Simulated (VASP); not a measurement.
VASP runs on Ba (bcc) share one base input (PBE GGA, plane waves, VASP's PBE PAW potentials (set 64)) and change the settings named in each case.

INCAR:
```
! general
SYSTEM =Ba
PREC   =Accurate
ENCUT  =400
LREAL  =F
LASPH  =T

! electronic loop
EDIFF  =1E-6
NELM   =100
ALGO   =Normal
LMAXMIX=4

! smearing
ISMEAR =1
SIGMA  =0.1

! functional
GGA    =PE

! ions
ISIF   =2

! output
LWAVE  =F
LCHARG =F
```

**KPOINTS**
```
Automatic mesh
0
Gamma
9 9 9
0 0 0
```

POSCAR:
```
Ba
1
   -2.5743940000     2.4813890000     2.5317700000
    2.5743940000    -2.4813890000     2.5317700000
    2.5743940000     2.4813890000    -2.5317700000
Ba
1
Direct
  0.0000000000   0.0000000000   0.0000000000
```

POTCAR, in this order: Ba_sv (PBE.64 set). Program: vasp_std.

| change | E(σ→0) (eV/atom) | pressure (GPa) | −TS (eV) | irreducible k-points |
|---|---|---|---|---|
| base run | -1.9056 | -0.13 | -0.0011 | 125 |
| KPOINTS 4×4×4 Monkhorst-Pack mesh | -1.9203 | -0.38 | -0.0017 | 17 |
| KPOINTS 7×7×7 Monkhorst-Pack mesh | -1.9009 | -0.05 | 0.0005 | 64 |
| KPOINTS 8×8×8 Monkhorst-Pack mesh | -1.9053 | -0.17 | -0.0019 | 94 |
| KPOINTS 9×9×9 Monkhorst-Pack mesh | -1.9056 | -0.13 | -0.0011 | 125 |
 Unless said otherwise, spin-orbit coupling is left out, though it shifts the bands of the heavy elements here.

Left out are runs that ran out of time, are held back, or changed the cell or the kind of run, fixed moments of cells without a moment, rows past the twelfth, gaps on odd meshes, pressures of charged cells and columns that move by less than the noise.

The compound is Ba in the bcc structure. The cell was not relaxed at this level, it is distorted from the ideal structure.
